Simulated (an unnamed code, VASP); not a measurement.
# Cross-check of SnS2 between VASP and the unnamed code

One calculation is typed for both programs; each brings its own data sets. How far apart do they land? Of the first pair: The structure shown is the start of the unnamed-code relaxation below; VASP solves that cell, so the two are compared at the walk's first step.

Method: plane waves, with VASP 6.6.1 beside it; PBE with D3(BJ), in the unnamed code.

## (1) The starting structure

Symmetry: P-3m1, No. 164, trigonal system. The conventional cell has a = 3.600 Å, b = 3.600 Å, c = 5.900 Å, α = 90.00°, β = 90.00°, γ = 120.00°. S has 3 Sn at 2.55 Å nearest. Nearest to Sn lie 6 S at 2.55 Å. Farther neighbours and most contacts between anions are not listed.

Structure file:

```cif
data_structure
_symmetry_space_group_name_H-M 'P 1'
_symmetry_Int_Tables_number 1
_cell_length_a 3.6000
_cell_length_b 3.6000
_cell_length_c 5.9000
_cell_angle_alpha 90.000
_cell_angle_beta 90.000
_cell_angle_gamma 120.000
_cell_volume 66.22
loop_
_atom_site_label
_atom_site_type_symbol
_atom_site_fract_x
_atom_site_fract_y
_atom_site_fract_z
_atom_site_occupancy
S1 S 0.33333 0.66667 0.00000 1
S2 S 0.66667 0.33333 0.50169 1
Sn3 Sn 0.00000 0.00000 0.25085 1
```

## (2) the unnamed code: relaxation, PBE with D3(BJ)

The unnamed code runs on its default PAW (the set named soft_2) files.

The two programs are compared at the cell with which this relaxation starts, whose forces are those of its first step.

Contents of input.yaml:

```yaml
crystal:
  lattice:
    - [3.6, 0.0, 0.0]
    - [-1.8, 3.1176914536, 0.0]
    - [0.0, 0.0, 5.9]
  atoms:
    - { symbol: S, position: [0.3333333333, 0.6666666667, 0.0] }
    - { symbol: Sn, position: [0.0, 0.0, 0.2508474576] }
    - { symbol: S, position: [0.6666666667, 0.3333333333, 0.5016949153] }
kpoints:
  mp_grid: { grid: [8, 8, 4] }
scf:
  occupations: { method: fixed }
  max_iter: 120
hamiltonian:
  xc: pbe
  dispersion: d3bj
output: {}
relax:
  f_tol: 0.01
  max_steps: 40
  cell: { fix: [a, b, angles] }
```

The run is started by

```sh
$ dft run input.yaml --threads 4 --pin off --max-ram 10240MiB --backend cpu --events-out ev --progress --plain --runs-dir out
```

Numbers of over 12 decimals in the logs are rounded to 6 here.

The program printed:

```text
Engine: dft, x86_64-unknown-linux-gnu
Pseudopotentials: kind: paw
Pseudopotential: S, paw, valence charge 6, recommended cutoff 420 eV (normal), S.paw
Pseudopotential: Sn, paw, valence charge 14, recommended cutoff 420 eV (normal), Sn.paw
Functional definition: PBE
  parameter kappa = 0.804
  parameter beta = 0.066725
  exchange = pbe_x(kappa = kappa, mu = beta*pi^2/3)
  correlation = pbe_c(beta = beta)
Crystal: 3 atoms, lattice volume = 66.220 Å³
Basis set: ecut = 420 eV, 1291 PW (Γ), exchange–correlation on 50×50×80 points (8 copies of the dense FFT grid, shifted against one another)
Bands: 17, of which v1, the nominal top of the filled ones, is band 13 counted from 1 (12 counted from 0)
Symmetry: 12 space group operations
Space group: P-3m1 (ITA 164), of the structure as read, at distance tolerance 4.0e-5 Å
k-points: 35 of 256
Non-local potential: S, projectors of the file, l = 0: 2, l = 1: 2, l = 2: 2
Non-local potential: Sn, projectors of the file, l = 0: 2, l = 1: 2, l = 2: 2, l = 3: 2
PAW form: soft (Blöchl's): semilocal exchange-correlation on the pseudo side does not see the compensation charge
PAW one-centre angular grid: S, 110 points (default); XC on 64 Gauss nodes
PAW one-centre angular grid: Sn, 590 points (default); XC on 64 Gauss nodes
Initial density: superposition of atomic densities (neutral atoms: chi_scale 0, normalization atom), corrected by the library's trained network
Initial wavefunctions: pseudopotential atomic-orbital guess
Functional: x = pbe(κ = 0.804, μ = 0.219515), c = pbe(β = 0.066725)
SCF iter   1: F=—  HF=-7830.370409 eV  |F-HF|=—  |Δ(HF+E_count)|=         —  Δρ=1.16e-3  dr2=9.77e-4  ethr=1.77e-3  ⟨swp⟩=5.0  Hψ=2796  notcnv=0  defer=66
preconditioner: auto → Resta (q_TF=auto, 2.335 Å⁻¹)  ε∞=3.1  [insulator: Δε(μ)=1.563 eV  Ē_g=16.200 eV  n_scr=22 (ndim 8)  ℏωp=23.3 eV  f_vac=0.021  ε∞_Penn≈3.1]
SCF iter   2: F=—  HF=-7830.369532 eV  |F-HF|=—  |Δ(HF+E_count)|=   8.77e-4  Δρ=6.26e-4  dr2=2.97e-4  ethr=3.76e-6  ⟨swp⟩=2.0  Hψ=1400  notcnv=0  defer=70
SCF iter   3: F=—  HF=-7830.369693 eV  |F-HF|=—  |Δ(HF+E_count)|=   1.61e-4  Δρ=3.62e-4  dr2=5.68e-5  ethr=1.14e-6  ⟨swp⟩=2.0  Hψ=1120  notcnv=0  defer=70
SCF iter   4: F=—  HF=-7830.369740 eV  |F-HF|=—  |Δ(HF+E_count)|=   4.72e-5  Δρ=1.44e-4  dr2=9.66e-6  ethr=2.18e-7  ⟨swp⟩=2.0  Hψ=836  notcnv=0  defer=67
SCF iter   5: F=—  HF=-7830.369740 eV  |F-HF|=—  |Δ(HF+E_count)|=   6.40e-7  Δρ=7.00e-5  dr2=4.42e-6  ethr=3.72e-8  ⟨swp⟩=2.0  Hψ=1050  notcnv=0  defer=70
SCF iter   6: F=—  HF=-7830.369739 eV  |F-HF|=—  |Δ(HF+E_count)|=   1.50e-6  Δρ=2.70e-5  dr2=5.47e-7  ethr=1.70e-8  ⟨swp⟩=3.0  Hψ=1052  notcnv=0  defer=70
SCF iter   7: F=-7830.369739 eV  HF=-7830.369739 eV  |F-HF|=2.27e-8  |Δ(HF+E_count)|=   1.77e-7  Δρ=6.14e-6  dr2=2.81e-8  ethr=3.85e-10  ⟨swp⟩=3.0  Hψ=2482  notcnv=0
SCF 1 converged in 7 iterations: F = -7830.369739 eV  dr2 = 2.81e-8
  greatest PAW one-centre occupation: 0.993 electrons in one spin orbital (limit 2), on the Sn atom at site 1 (counted from 0), in its partial waves of l = 2
relax step   1: F+E_penalty+E_count = -7830.36973871 eV  Δ(F+E_penalty+E_count) = +0.000e0 eV  max|allowed force component| = 2.727e-1 eV/Å  Δτ_max = 0.0000 Å  P = +3.108 GPa  Ω = 66.220 Å³  fix = [a, b, alpha, beta, gamma]  reactions: a +3.789, b +3.789 GPa  (7 SCF iters, dr2 threshold 1.00e-7 eV, accepted)
[...]
relax step   2: F+E_penalty+E_count = -7830.36797160 eV  Δ(F+E_penalty+E_count) = +1.767e-3 eV  max|allowed force component| = 3.018e-1 eV/Å  Δτ_max = 0.0543 Å  P = +0.910 GPa  Ω = 65.937 Å³  energy of the carried Pulay correction = +8.358e-5 eV  fix = [a, b, alpha, beta, gamma]  (5 SCF iters, dr2 threshold 3.00e-7 eV, rejected (line search))
[...]
relax step   3: F+E_penalty+E_count = -7830.37587314 eV  Δ(F+E_penalty+E_count) = -6.134e-3 eV  max|allowed force component| = 6.091e-3 eV/Å  Δτ_max = 0.0247 Å  P = +2.009 GPa  Ω = 66.138 Å³  energy of the carried Pulay correction = +2.413e-5 eV  fix = [a, b, alpha, beta, gamma]  reactions: a +3.017, b +3.017 GPa  (8 SCF iters, accepted)
[...]
relax step   4: F+E_penalty+E_count = -7830.37585643 eV  Δ(F+E_penalty+E_count) = +1.671e-5 eV  max|allowed force component| = 6.082e-3 eV/Å  Δτ_max = 0.0000 Å  P = +2.007 GPa  Ω = 66.138 Å³  fix = [a, b, alpha, beta, gamma]  reactions: a +3.015, b +3.015 GPa  stress off target by 7.06e-3 GPa on what of the cell is left free  SCF on the basis re-selected at this cell (its energy is not comparable with the rows above)  (4 SCF iters)
basis re-selected at this cell: Δ(F+E_penalty+E_count) = +1.671e-5 eV, ΔP = -0.002 GPa vs the last step (what re-selecting the basis moved, of the pressure what is left beyond the Pulay correction that the steps carried, after the strain that the cell walked since its last selection, with what the two solves' SCF thresholds leave and, on support functions, any second-order correction that the steps lacked; it is no m [...]
SCF converged after 4 iterations
Free energy (F): -7830.375856 eV
Harris-Foulkes:  -7830.375856 eV  (|F-HF|=9.09e-13)
Internal energy: -7830.375856 eV  (E = F + TS)
E sigma→0 (E₀):  -7830.375856 eV
Fermi energy:    6.849915 eV
--- Per-component energies (eV) ---
  E_band       = -110.307355
  E_kinetic    = 401.810329
  E_local      = -1551.907504  (includes V_loc(G=0)·N_el)
  E_nonlocal   = 27.181143
  E_hartree    = 828.620886
  E_xc         = -575.266772
  E_vxc        = -269.520004  (∫ρ·V_xc dr)
  E_paw        = -5343.377558  (= ΣΔE_a)
  E_vpaw       = -375.113208  (= ΣTr[D̂ρ^β])
  E_aug_tail   = 0.000002  (compensation charges beyond the density's cutoff)
  E_ewald      = -1616.427622
  E_disp       = -1.008762  (pairwise vdW)
  E_smearing   = -0.000000  (= −TS)
  E_closure    = 0.000000  (closes the sum)
  Σ components = -7830.375856   (vs F -7830.375856, Δ=0.00e0)
--- Forces (eV/Å), atoms counted from 1 ---
  atom   1  S      0.00000000    -0.00000000     0.00608156
  atom   2  Sn     0.00000000     0.00000000     0.00000000
  atom   3  S     -0.00000000     0.00000000    -0.00608156
  max |Σ_I F_I| component: 4.63e-17 eV/Å
--- Stress (GPa, compression-positive) ---
        3.014566      -0.000000      -0.000000
       -0.000000       3.014566      -0.000000
       -0.000000      -0.000000      -0.007056
  P = ⅓ Tr σ = 2.0074 GPa (20.074 kbar)
--- Relaxed structure (3 steps of the walk, 2 accepted, 1 SCFs on fresh bases) ---
  F+E_penalty+E_count = -7830.37585643 eV   max|allowed force component| = 6.082e-3 eV/Å   (the final SCF, on the basis selected at the relaxed cell)
  cell:  # Å, volume = 66.1379 Å³
    - [3.600000, 0, 0]
    - [-1.800000, 3.117691, 0]
    - [0, 0, 5.892709]
  atoms:
    - { symbol: S, position: [0.333333, 0.666667, -0.00419331] }
    - { symbol: Sn, position: [0, 0, 0.250847] }
    - { symbol: S, position: [0.666667, 0.333333, 0.505888] }
```

Wall time 2.4 s (4 threads of Intel Xeon Platinum 8488C (Sapphire Rapids), shared host); peak memory 0.42 GiB.

In the SCF lines HF is the Harris–Foulkes energy and dr2 the Hartree energy of the density residual, in eV; the loop may stop once dr2 is under the threshold and the program's other checks hold. Hψ counts applications of the Hamiltonian.

## (3) VASP: single point, PBE with D3(BJ), start cell, pair 1

The same cell, functional and mesh now go to VASP, with its own data sets.

Lines of VASP's logs that name or quote its potential files are left out.

Contents of INCAR:

```
SYSTEM = SnS2
PREC = Accurate
ENCUT = 400
EDIFF = 1E-06
NELM = 120
ISMEAR = 0
SIGMA = 0.01
LREAL = .FALSE.
ALGO = Normal
GGA = PE
IVDW = 12
NBANDS = 19
LORBIT = 11
LWAVE = .FALSE.
LCHARG = .FALSE.
ISIF = 2
LASPH = .TRUE.
GGA_COMPAT = .FALSE.
EFERMI = MIDGAP
```

Contents of POSCAR:

```
SnS2
1.0
    3.6000000000      0.0000000000      0.0000000000
   -1.8000000000      3.1176910000      0.0000000000
    0.0000000000      0.0000000000      5.9000000000
S Sn
2 1
Direct
    0.3333333333      0.6666666667      1.0000000000
    0.6666666667      0.3333333333      0.5016949152
    0.0000000000      0.0000000000      0.2508474576
```

Contents of KPOINTS:

```
Automatic mesh
0
Gamma
8 8 4
0 0 0
```

Potentials, in the order of the species: S and Sn_d (PBE family, release 64).

The run is started by

```sh
$ mpirun -np 1 vasp_std
```

The program printed:

```text
[banner, memory and clock lines left out]
running    1 mpi-ranks, on    1 nodes
 distrk:  each k-point on    1 cores,    1 groups
 distr:  one band on    1 cores,    1 groups

 POSCAR found type information on POSCAR S Sn
 POSCAR found :  2 types and       3 ions
 LDA part: xc-table for (Slater+PW92), standard interpolation
 POSCAR, INCAR and KPOINTS ok, starting setup
 FFT: planning ... GRIDC
 FFT: planning ... GRID_SOFT
 FFT: planning ... GRID
 WAVECAR not read
 entering main loop
       N       E                     dE             d eps       ncg     rms          rms(c)
DAV:   1     0.192632304523E+03    0.19263E+03   -0.11250E+04  1362   0.144E+03
DAV:   2     0.753166789372E+01   -0.18510E+03   -0.17853E+03  1436   0.363E+02
DAV:   3    -0.129549338612E+02   -0.20487E+02   -0.20253E+02  1658   0.113E+02
DAV:   4    -0.135895133354E+02   -0.63458E+00   -0.63345E+00  1631   0.209E+01
DAV:   5    -0.136058534064E+02   -0.16340E-01   -0.16339E-01  1864   0.340E+00    0.918E+00
DAV:   6    -0.131319220217E+02    0.47393E+00   -0.97709E-01  2039   0.111E+01    0.657E+00
DAV:   7    -0.131040525156E+02    0.27870E-01   -0.31911E-01  1710   0.372E+00    0.200E+00
DAV:   8    -0.131027929182E+02    0.12596E-02   -0.30824E-02  1768   0.180E+00    0.697E-01
DAV:   9    -0.131031437327E+02   -0.35081E-03   -0.28912E-03  1563   0.402E-01    0.174E-01
DAV:  10    -0.131031277783E+02    0.15954E-04   -0.38542E-04  1781   0.148E-01    0.804E-02
DAV:  11    -0.131031769056E+02   -0.49127E-04   -0.71782E-05  1453   0.537E-02    0.172E-02
DAV:  12    -0.131031783750E+02   -0.14694E-05   -0.32693E-06  1730   0.132E-02    0.162E-02
DAV:  13    -0.131031800652E+02   -0.16902E-05   -0.35201E-06  1424   0.142E-02    0.463E-03
DAV:  14    -0.131031800817E+02   -0.16486E-07   -0.93677E-08   917   0.244E-03
   1 F= -.14109835E+02 E0= -.14109835E+02  d E =0.000000E+00
```

OUTCAR, selected parts (step 3):

```text
ion  position               nearest neighbor table
   1  0.333  0.667  0.000-   3 2.55   3 2.55   3 2.55
   2  0.667  0.333  0.502-   3 2.55   3 2.55   3 2.55
   3  0.000  0.000  0.251-   2 2.55   1 2.55   2 2.55   1 2.55   2 2.55   1 2.55

  LATTYP: Found a hexagonal cell.
 ALAT       =     3.6000000000
 C/A-ratio  =     1.6388888889

 Subroutine GETGRP returns: Found 12 space group operations
 (whereof  6 operations were pure point group operations)

The static configuration has the point symmetry C_3v.
 The point group associated with its full space group is D_3d.

 Found     35 irreducible k-points:

   k-points           NKPTS =     35   k-points in BZ     NKDIM =     35   number of bands    NBANDS=     19

   dimension x,y,z NGX =    24 NGY =   24 NGZ =   40
   dimension x,y,z NGXF=    48 NGYF=   48 NGZF=   80

   ENCUT  =  400.0 eV  29.40 Ry    5.42 a.u.   5.87  5.87  9.62*2*pi/ulx,y,z

   NELECT =      26.0000    total number of electrons

 k-points in reciprocal lattice and weights: Automatic mesh
   0.00000000  0.00000000  0.00000000       0.004
   0.12500000 -0.00000000  0.00000000       0.023
   0.25000000 -0.00000000  0.00000000       0.023
   0.37500000 -0.00000000  0.00000000       0.023
   0.50000000 -0.00000000  0.00000000       0.012
   0.12500000  0.12500000  0.00000000       0.023
   0.25000000  0.12500000  0.00000000       0.047
   0.37500000  0.12500000  0.00000000       0.047
   0.25000000  0.25000000  0.00000000       0.023
[...]
0.25000000  0.25000000  0.50000000       0.023
   0.37500000  0.25000000  0.50000000       0.023

 average (electrostatic) potential at core
       1 -85.5023       2 -85.5023       3-101.5195

 E-fermi :   5.6985

 k-point     1 :       0.0000    0.0000    0.0000
  band No.  band energies     occupation
    ...
      9       4.4001      2.00000
     10       4.4001      2.00000
     11       4.6864      2.00000
     12       4.6864      2.00000
     13       4.8751      2.00000
     14       7.1503      0.00000
     15       8.7765      0.00000
     16      10.5559      0.00000
     17      10.5559      0.00000
     18      13.8033      0.00000
    ...

 k-point     2 :       0.1250   -0.0000    0.0000
  band No.  band energies     occupation
    ...
      9       3.0757      2.00000
     10       3.8687      2.00000
     11       4.0115      2.00000
     12       4.8809      2.00000
     13       4.8846      2.00000
     14       7.9087      0.00000
     15       9.4768      0.00000
     16      10.3070      0.00000
     17      10.8705      0.00000
     18      13.3832      0.00000
    ...

 k-point     3 :       0.2500   -0.0000    0.0000
  band No.  band energies     occupation
    ...
      9       1.4534      2.00000
     10       2.7607      2.00000
     11       3.1569      2.00000
     12       4.7250      2.00000
     13       4.8666      2.00000
     14       7.7023      0.00000
     15       9.7861      0.00000
     16      11.2676      0.00000
     17      11.3523      0.00000
     18      12.1956      0.00000
    ...

 Edisp (eV)   -1.00665

  Total       1.50391     1.50391     0.67430     0.00000     0.00000     0.00000
  in kB      36.38686    36.38685    16.31452     0.00000     0.00000     0.00000
  external pressure =       29.70 kB  Pullay stress =        0.00 kB

  energy-cutoff  :      400.00
  volume of cell :       66.22
      direct lattice vectors                 reciprocal lattice vectors
     3.600000000  0.000000000  0.000000000     0.277777778  0.160375098  0.000000000
    -1.800000000  3.117691000  0.000000000     0.000000000  0.320750196  0.000000000
     0.000000000  0.000000000  5.900000000     0.000000000  0.000000000  0.169491525

 POSITION                                       TOTAL-FORCE (eV/Angst)
 -----------------------------------------------------------------------------------
     -0.00000      2.07846      0.00000        -0.000000      0.000000     -0.266353
      1.80000      1.03923      2.96000         0.000000     -0.000000      0.266353
      0.00000      0.00000      1.48000        -0.000000     -0.000000     -0.000000
 -----------------------------------------------------------------------------------
    total drift:                               -0.000000     -0.000000     -0.000032

  FREE ENERGIE OF THE ION-ELECTRON SYSTEM (eV)
  ---------------------------------------------------
  free  energy   TOTEN  =       -14.1098349603 eV

  energy  without entropy=      -14.1098349603  energy(sigma->0) =      -14.10983496

 total charge
# of ion       s       p       d       tot
------------------------------------------
    1        1.366   2.350   0.000   3.716
    2        1.366   2.350   0.000   3.716
    3        1.018   1.074  10.161  12.252
--------------------------------------------------
tot          3.750   5.773  10.161  19.684

[... 3 further parts left out ...]
```

The run ends at a pressure of 2.97 GPa, with forces up to 0.27 eV/Å.

## (4) Comparison

Known differences besides the potentials themselves: fixed occupations in the unnamed code, narrow Gaussian smearing in VASP; the cutoff is 420 eV in the unnamed code and 400 eV in VASP. Total energies have different zeros and are not compared.

Forces (eV/Å; atoms numbered as in POSCAR):

```csv
atom,"unnamed code x, y, z","VASP x, y, z"
S1,"0.000, 0.000, -0.273","0.000, 0.000, -0.266"
S2,"0.000, 0.000, 0.273","0.000, 0.000, 0.266"
Sn3,"0.000, 0.000, 0.000","0.000, 0.000, 0.000"
```

The forces differ by 3.0 meV/Å r.m.s., which is 2.4 % of the r.m.s. force of 0.126 eV/Å (both taken over all components).

## (5) the unnamed code: relaxation, PBE with D3(BJ)

This run makes the geometry at which the two programs are then compared. The cell compared in this pair holds 66.14 Å³, against 66.22 Å³ for the pair before.

The structure compared here is the end of the unnamed-code relaxation.

This is the run of step 2 again, met here at its other cell.

## (6) VASP: single point, PBE with D3(BJ), cell relaxed in part, pair 2

The same cell, functional and mesh now go to VASP, with its own data sets.

INCAR: that of step 3 with these lines changed.

```diff
@@ -2,3 +2,3 @@
 PREC = Accurate
-ENCUT = 400
+ENCUT = 500
 EDIFF = 1E-06
```

Contents of POSCAR:

```
SnS2
1.0
    3.6000000000      0.0000000000      0.0000000000
   -1.8000000000      3.1176914536      0.0000000000
    0.0000000000      0.0000000000      5.8927094328
S Sn
2 1
Direct
    0.3333333333      0.6666666667      0.9958066884
    0.6666666667      0.3333333333      0.5058882268
    0.0000000000      0.0000000000      0.2508474576
```

KPOINTS is that of step 3.

The run is started by

```sh
$ mpirun -np 1 vasp_std
```

The program printed:

```text
[... set-up lines as in an earlier step ...]
 entering main loop
       N       E                     dE             d eps       ncg     rms          rms(c)
DAV:   1     0.210939705487E+03    0.21094E+03   -0.12579E+04  1368   0.164E+03
DAV:   2     0.107134008969E+02   -0.20023E+03   -0.19377E+03  1422   0.408E+02
DAV:   3    -0.127966259324E+02   -0.23510E+02   -0.23092E+02  1653   0.121E+02
DAV:   4    -0.135796628047E+02   -0.78304E+00   -0.78130E+00  1572   0.235E+01
[...]
DAV:  10    -0.131069829593E+02    0.14655E-04   -0.39881E-04  1756   0.141E-01    0.783E-02
DAV:  11    -0.131070315554E+02   -0.48596E-04   -0.74223E-05  1447   0.569E-02    0.200E-02
DAV:  12    -0.131070322737E+02   -0.71828E-06   -0.32916E-06  1708   0.135E-02
   1 F= -.14115555E+02 E0= -.14115555E+02  d E =0.000000E+00
```

Parts of OUTCAR (step 6):

```text
 Edisp (eV)   -1.00852

  Total       1.19121     1.19121    -0.04338     0.00000     0.00000     0.00000
  in kB      28.85691    28.85691    -1.05084     0.00000     0.00000     0.00000
  external pressure =       18.89 kB  Pullay stress =        0.00 kB

 POSITION                                       TOTAL-FORCE (eV/Angst)
 -----------------------------------------------------------------------------------
     -0.00000      2.07846      5.86800         0.000000     -0.000000      0.014939
      1.80000      1.03923      2.98105        -0.000000      0.000000     -0.014939
      0.00000      0.00000      1.47817         0.000000     -0.000000      0.000000
 -----------------------------------------------------------------------------------
    total drift:                                0.000000      0.000000     -0.000031

  FREE ENERGIE OF THE ION-ELECTRON SYSTEM (eV)
  ---------------------------------------------------
  free  energy   TOTEN  =       -14.1155551122 eV

  energy  without entropy=      -14.1155551122  energy(sigma->0) =      -14.11555511

[... 1 part as in an earlier step ...]

[... 2 further parts left out ...]
[key lines of the parts left out:]
E-fermi :   5.7099
```

The run ends at a pressure of 1.89 GPa, with forces up to 0.015 eV/Å.

## (7) Comparison

What differs besides the data sets and the points named for the pairs above, as far as they apply: the cutoff is 420 eV in the unnamed code and 500 eV in VASP; the unnamed code's pressure holds a Pulay correction, VASP's none. Total energies have different zeros and are not compared.

Both answers:

```csv
quantity,unnamed code,VASP,difference
pressure (GPa),2.01,1.89,+0.12
gap on the k mesh (eV),1.471,1.468,+0.003
```

The largest component of a force difference here is 9 meV/Å. A gap on the mesh is an upper bound, since the band edges may lie between its points.

## (8) Summary of results

```yaml
r_m_s_force_difference_single_point_pbe_with_d3_bj_start_cell_pair_1: 3.0 meV/Å
difference_in_gap_on_the_k_mesh_single_point_pbe_with_d3_bj_cell_relaxed_in_part_pair_2: 0.0033 eV
```

**Reading.** The r.m.s. force difference is 3.0 meV/Å (single point, PBE with D3(BJ), start cell, pair 1), within the 12 meV/Å picked in this series as the mark of a large difference. How closely two codes agree says nothing of how well the functional describes the real material.

[Lines on the potential files, build, host, timing and source positions are cut from VASP's logs without a mark.]

[Logs are printed without paths, hosts, clocks, repeated set-up lines and the standing remarks that a program may print on its own settings, such as how far it seeks lower states.]

[Hosts, paths, dates, database ids (printed as entryN), source tags and the programs' standing remarks are cut or masked in the printed files.]

[VASP runs that did not converge can be left out without a line of their own.]
